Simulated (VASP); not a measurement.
The cell holds one Cs (bcc) (111) slab, with vacuum along c, ions free to move until forces fall under 0.03 eV/Å, no reconstruction beyond this cell, dipole correction on.

Given:

```xyz
6
Lattice="8.6968 0.0000 0.0000 -4.3484 7.5317 0.0000 0.0000 0.0000 25.7733" Properties=species:S:1:pos:R:3 pbc="T T T"
Cs     0.0000     5.0211     8.7190
Cs     0.0000     0.0000    10.3170
Cs     4.3484     2.5106    11.8129
Cs     0.0000     5.0211    13.9604
Cs     0.0000     0.0000    15.4563
Cs     4.3484     2.5106    17.0543
```

All values below come from PBE GGA, VASP's PBE PAW potentials (set 64) (plane waves; VASP). Settings: 400 eV cut-off, 4×4×1 Γ-centred mesh, first-order Methfessel-Paxton smearing of 0.10 eV, potentials Cs_sv.

Unless said otherwise, spin-orbit coupling is left out, though it shifts the bands of the heavy elements here.

```json
{
 "surface_energy": "0.07 J/m²",
 "work_function": "1.96 eV",
 "band gap (on the k-mesh)": "none (metal, semimetal or under 0.01 eV)"
}
```

The cell is a thin slab with vacuum, built from Cs (bcc): (111) face.
